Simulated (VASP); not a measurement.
A convergence study with VASP on ZrS2 (1T layered): one setting is varied, all else stays as given below, so the limit is that of these other settings.

```
ZrS2
1.0
    1.83000    -3.16965     0.00000
    1.83000     3.16965     0.00000
    0.00000     0.00000     5.82000
Zr S
1 2
Direct
  0.00000   0.00000   0.00000
  0.33333   0.66667   0.25000
  0.66667   0.33333   0.75000
```

All values below come from PBE GGA, VASP's PBE PAW potentials (set 64) (plane waves; VASP 6.6.1). The tightest run used: 550 eV cut-off, 16×16×10 Γ-centred mesh, Gaussian smearing of 0.050 eV, potentials Zr_sv S.

| setting | E (eV/atom) | pressure (GPa) | largest force (eV/Å) | irreducible k-points |
|---|---|---|---|---|
| 1×1×1 mesh | -4.6117 | 21.02 | 4.845 | 1 |
| 2×2×1 mesh | -6.8712 | 3.19 | 0.481 | 2 |
| 3×3×2 mesh | -7.0724 | 2.17 | 0.166 | 6 |
| 4×4×2 mesh | -7.1072 | 1.85 | 0.074 | 8 |
| 5×5×3 mesh | -7.1237 | 1.62 | 0.057 | 12 |
| 6×6×4 mesh | -7.1293 | 1.52 | 0.049 | 24 |

These are the cheaper rows. Estimate the results at 16×16×10 mesh, and how far the last row shown lies from them.

```csv
quantity,tightest run,last row shown is off by
E (eV/atom),-7.1326,0.0033
pressure (GPa),1.45,0.07
largest force (eV/Å),0.039,0.010
```

Left out are rungs that failed or repeat a setting and relaxations that didn't move; long series are thinned to 24 rows.

The compound is ZrS2 in the 1T layered structure. The cell was not relaxed at this level, forces remain on its atoms.
